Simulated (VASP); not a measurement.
These are PBEsol GGA with spin-orbit coupling, VASP's PBE PAW potentials (set 64) (plane waves; VASP) values and carry that method's errors.

VASP ran on this input.

File KPOINTS_OPT:
```
k-points along high-symmetry lines
5
Line-mode
Reciprocal
  0.000000   0.000000   0.000000 ! GAMMA
  0.500000   0.500000  -0.500000 ! X

  0.500000   0.500000  -0.500000 ! X
  0.332202   0.667798  -0.332202 ! F_2

 -0.332202   0.332202   0.332202 ! SIGMA_0
  0.000000   0.000000   0.000000 ! GAMMA

  0.000000   0.000000   0.000000 ! GAMMA
  0.431377  -0.431377   0.431377 ! Y_0

  0.568623   0.431377  -0.431377 ! U_0
  0.500000   0.500000  -0.500000 ! X

  0.000000   0.000000   0.000000 ! GAMMA
  0.000000   0.500000   0.000000 ! R

  0.000000   0.500000   0.000000 ! R
  0.250000   0.250000   0.250000 ! W

  0.250000   0.250000   0.250000 ! W
  0.500000   0.000000   0.000000 ! S

  0.500000   0.000000   0.000000 ! S
  0.000000   0.000000   0.000000 ! GAMMA

  0.000000   0.000000   0.000000 ! GAMMA
  0.000000   0.000000   0.500000 ! T

  0.000000   0.000000   0.500000 ! T
  0.250000   0.250000   0.250000 ! W
```

### INCAR
```
SYSTEM = Cs2O2
PREC = Accurate; ENCUT = 520; LREAL = .FALSE.
LASPH = .TRUE.
EDIFF = 1E-6; NELM = 100; ALGO = Normal
LMAXMIX = 4
ISMEAR = 0; SIGMA = 0.05
GGA = PS; GGA_COMPAT = .FALSE.
MAGMOM = 0 0 0 0 0 0 0 0 0 0 0 0
LSORBIT = .TRUE.
LWAVE = .FALSE.; LCHARG = .FALSE.
```

### POSCAR
```
Cs2O2
1
   -2.1421958786     3.1870373626     3.7230669954
    2.1421958786    -3.1870373626     3.7230669954
    2.1421958786     3.1870373626    -3.7230669954
Cs O
2 2
Direct
  0.2544590559   0.2544590559   0.0000000000
  0.7455409441   0.7455409441   1.0000000000
  0.6171527589   0.0000000000   0.6171527589
  0.3828472411   1.0000000000   0.3828472411
```

**KPOINTS**
```
Automatic
0
G
 6 6 6
0 0 0
```

POTCAR, in this order: Cs_sv O (PBE.64 set). Program: vasp_ncl.

**Question.** What will the output report for the number of irreducible k-points (NKPTS), number of bands (NBANDS), largest plane-wave count, number of space-group operations, FFT grid (NGX, NGY, NGZ)?

**Answer.** 
```json
{
 "number of irreducible k-points (NKPTS)": "46",
 "number of bands (NBANDS)": "38",
 "largest_plane_wave_count": "5500",
 "number_of_space_group_operations": "8",
 "FFT grid (NGX, NGY, NGZ)": "40 × 40 × 40"
}
```

The structure comes from a computed database's Cs2O2 entry (Immm); how it stands against other phases isn't given here. It was relaxed first.
